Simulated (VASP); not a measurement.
These are PBE GGA with D3 dispersion (Becke-Johnson damping), VASP's PBE PAW potentials (set 64) (plane waves; VASP 6.6.1) values and carry that method's errors.

The input files of a VASP run:

INCAR:
```
# general
SYSTEM  = TiSe2
PREC    = Accurate
ENCUT   = 520
LREAL   = F
LASPH   = T

# electronic loop
EDIFF   = 1E-7
NELM    = 100
ALGO    = Normal
LMAXMIX = 4

# smearing
ISMEAR  = 1
SIGMA   = 0.1

# functional
GGA     = PE
IVDW    = 12

# ions
IBRION  = 2
NSW     = 30
ISIF    = 4
EDIFFG  = -0.01

# output
LWAVE   = F
LCHARG  = F
```

File KPOINTS:
```
Automatic mesh
0
Gamma
 10 10 5
```

POSCAR:
```
TiSe2
1
    1.7258615120    -2.9892798923     0.0000000000
    1.7258615120     2.9892798923     0.0000000000
    0.0000000000     0.0000000000     5.8062968995
Ti Se
1 2
Direct
  0.0000000000   0.0000000000   0.0000000000
  0.3333330000   0.6666670000   0.2643232488
  0.6666670000   0.3333330000   0.7356767512
```

POTCAR, in this order: Ti_sv Se (PBE.64 set). Program: vasp_std.

The resulting files:

File OSZICAR:
```
       N       E                     dE             d eps       ncg     rms          rms(c)
DAV:   1     0.202797872700E+03    0.20280E+03   -0.11815E+04  1856   0.150E+03
DAV:   2     0.976847233038E+00   -0.20182E+03   -0.20016E+03  1960   0.375E+02
DAV:   3    -0.201692855525E+02   -0.21146E+02   -0.20527E+02  2936   0.106E+02
DAV:   4    -0.207490480407E+02   -0.57976E+00   -0.57958E+00  2224   0.184E+01
DAV:   5    -0.207705832252E+02   -0.21535E-01   -0.21534E-01  2968   0.301E+00    0.130E+01
DAV:   6    -0.195485075398E+02    0.12221E+01   -0.42292E+01  2480   0.481E+01    0.104E+01
DAV:   7    -0.182973601004E+02    0.12511E+01   -0.24879E+01  2616   0.334E+01    0.487E+00
DAV:   8    -0.181130061231E+02    0.18435E+00   -0.32505E+00  2336   0.139E+01    0.190E+00
DAV:   9    -0.180712868191E+02    0.41719E-01   -0.40594E-01  2352   0.494E+00    0.375E-01
DAV:  10    -0.180727876985E+02   -0.15009E-02   -0.13260E-02  2064   0.105E+00    0.201E-01
DAV:  11    -0.180728238519E+02   -0.36153E-04   -0.12361E-02  2864   0.751E-01    0.158E-01
DAV:  12    -0.180724343976E+02    0.38945E-03   -0.22652E-03  2520   0.316E-01    0.383E-02
DAV:  13    -0.180724422567E+02   -0.78591E-05   -0.42289E-05  2016   0.600E-02    0.166E-02
DAV:  14    -0.180724378455E+02    0.44113E-05   -0.31027E-05  2904   0.351E-02    0.404E-03
DAV:  15    -0.180724378888E+02   -0.43354E-07   -0.12558E-06  1992   0.754E-03    0.186E-03
DAV:  16    -0.180724378705E+02    0.18287E-07   -0.15368E-07  1432   0.278E-03
   1 F= -.19461733E+02 E0= -.19461559E+02  d E =-.194617E+02
       N       E                     dE             d eps       ncg     rms          rms(c)
DAV:   1    -0.180777344806E+02   -0.52966E-02   -0.46427E-01  1856   0.362E+00    0.253E-01
DAV:   2    -0.180793439535E+02   -0.16095E-02   -0.19386E-02  2128   0.876E-01    0.165E-01
DAV:   3    -0.180793221783E+02    0.21775E-04   -0.98882E-04  2808   0.236E-01    0.100E-01
DAV:   4    -0.180792981072E+02    0.24071E-04   -0.43381E-04  2480   0.134E-01    0.800E-02
DAV:   5    -0.180792835125E+02    0.14595E-04   -0.11353E-04  2256   0.879E-02    0.909E-03
DAV:   6    -0.180792821491E+02    0.13633E-05   -0.87834E-06  2112   0.245E-02    0.447E-03
DAV:   7    -0.180792819461E+02    0.20304E-06   -0.54740E-07  2336   0.582E-03    0.224E-03
DAV:   8    -0.180792819321E+02    0.13955E-07   -0.12350E-07  1056   0.264E-03
   2 F= -.19468958E+02 E0= -.19468655E+02  d E =-.722530E-02
       N       E                     dE             d eps       ncg     rms          rms(c)
DAV:   1    -0.180796224484E+02   -0.34050E-03   -0.15857E-01  1856   0.211E+00    0.149E-01
DAV:   2    -0.180801760410E+02   -0.55359E-03   -0.65927E-03  2136   0.506E-01    0.939E-02
DAV:   3    -0.180801686458E+02    0.73952E-05   -0.29948E-04  2824   0.129E-01    0.575E-02
DAV:   4    -0.180801611868E+02    0.74590E-05   -0.14450E-04  2472   0.769E-02    0.465E-02
DAV:   5    -0.180801546201E+02    0.65668E-05   -0.42012E-05  2296   0.526E-02    0.532E-03
DAV:   6    -0.180801539453E+02    0.67476E-06   -0.31081E-06  2096   0.147E-02    0.265E-03
DAV:   7    -0.180801538054E+02    0.13988E-06   -0.17471E-07  1424   0.353E-03    0.134E-03
DAV:   8    -0.180801538053E+02    0.18736E-09   -0.63169E-08   992   0.196E-03
   3 F= -.19470039E+02 E0= -.19469688E+02  d E =-.830593E-02
       N       E                     dE             d eps       ncg     rms          rms(c)
DAV:   1    -0.180824122020E+02   -0.22584E-02   -0.11164E-01  1864   0.388E+00    0.294E-01
DAV:   2    -0.180818778921E+02    0.53431E-03   -0.21002E-02  2040   0.106E+00    0.261E-01
DAV:   3    -0.180810079506E+02    0.86994E-03   -0.91832E-03  2448   0.685E-01    0.115E-01
DAV:   4    -0.180807386582E+02    0.26929E-03   -0.11755E-03  2368   0.241E-01    0.234E-02
DAV:   5    -0.180807343242E+02    0.43339E-05   -0.59917E-05  1960   0.667E-02    0.891E-03
DAV:   6    -0.180807342238E+02    0.10041E-06   -0.41460E-06  2512   0.169E-02    0.325E-03
DAV:   7    -0.180807341564E+02    0.67454E-07   -0.60571E-07  2248   0.683E-03
   4 F= -.19470821E+02 E0= -.19470496E+02  d E =-.782277E-03
       N       E                     dE             d eps       ncg     rms          rms(c)
DAV:   1    -0.180816507642E+02   -0.91654E-03   -0.54939E-02  1864   0.272E+00    0.206E-01
DAV:   2    -0.180813909376E+02    0.25983E-03   -0.10347E-02  2048   0.741E-01    0.183E-01
DAV:   3    -0.180809604941E+02    0.43044E-03   -0.45151E-03  2464   0.480E-01    0.806E-02
DAV:   4    -0.180808285226E+02    0.13197E-03   -0.57216E-04  2376   0.169E-01    0.164E-02
DAV:   5    -0.180808263762E+02    0.21464E-05   -0.29644E-05  1984   0.468E-02    0.615E-03
DAV:   6    -0.180808263387E+02    0.37467E-07   -0.20222E-06  2488   0.118E-02    0.227E-03
DAV:   7    -0.180808263020E+02    0.36683E-07   -0.28613E-07  1984   0.474E-03
   5 F= -.19471053E+02 E0= -.19470756E+02  d E =-.101482E-02
       N       E                     dE             d eps       ncg     rms          rms(c)
DAV:   1    -0.180809456596E+02   -0.11932E-03   -0.10533E-02  1864   0.119E+00    0.903E-02
DAV:   2    -0.180808966553E+02    0.49004E-04   -0.19954E-03  2056   0.325E-01    0.801E-02
DAV:   3    -0.180808130269E+02    0.83628E-04   -0.86527E-04  2456   0.210E-01    0.352E-02
DAV:   4    -0.180807880089E+02    0.25018E-04   -0.10828E-04  2384   0.729E-02    0.717E-03
DAV:   5    -0.180807875255E+02    0.48340E-06   -0.55484E-06  1968   0.202E-02    0.268E-03
DAV:   6    -0.180807875186E+02    0.68981E-08   -0.38119E-07  2128   0.512E-03
   6 F= -.19471077E+02 E0= -.19470795E+02  d E =-.103824E-02
```

File OUTCAR:
```
------------------------ aborting loop because EDIFF is reached ----------------------------------------
 Edisp (eV)   -1.39029
  FORCE on cell =-STRESS in cart. coord.  units (eV):
  Direction    XX          YY          ZZ          XY          YZ          ZX
  --------------------------------------------------------------------------------------
  Total       0.48968     0.48968     0.48908     0.00000     0.00000     0.00000
  in kB      13.09536    13.09536    13.07944     0.00000     0.00000     0.00000
  external pressure =       13.09 kB  Pullay stress =        0.00 kB
  volume of cell :       59.91
      direct lattice vectors                 reciprocal lattice vectors
     1.730857189 -2.997932667  0.000000000     0.288874208 -0.166781598  0.000000000
     1.730857189  2.997932667 -0.000000000     0.288874208  0.166781598  0.000000000
    -0.000000000  0.000000000  5.772828468    -0.000000000  0.000000000  0.173225310
  FREE ENERGIE OF THE ION-ELECTRON SYSTEM (eV)
  ---------------------------------------------------
  free  energy   TOTEN  =       -19.4710769208 eV

  energy  without entropy=      -19.4702302842  energy(sigma->0) =      -19.47079471

 reached required accuracy - stopping structural energy minimisation
```
(Selected blocks of OUTCAR.)

CONTCAR:
```
TiSe2
   1.00000000000000
     1.7308571892557989   -2.9979326666159238    0.0000000000000000
     1.7308571892557989    2.9979326666159238   -0.0000000000000000
    -0.0000000000000000    0.0000000000000000    5.7728284678576349
  Ti              Se
     1     2
Direct
     0.0000000000000000    0.0000000000000000    0.0000000000000000
     0.3333330000000032    0.6666669999999968    0.2693372728232943
     0.6666669999999968    0.3333330000000032    0.7306627271767057
```

The compound is TiSe2 in the 1T layered structure. This cell is one point of a volume scan, at 0.97 of the reference volume. Symmetry was kept, so distortions that lower it aren't found.
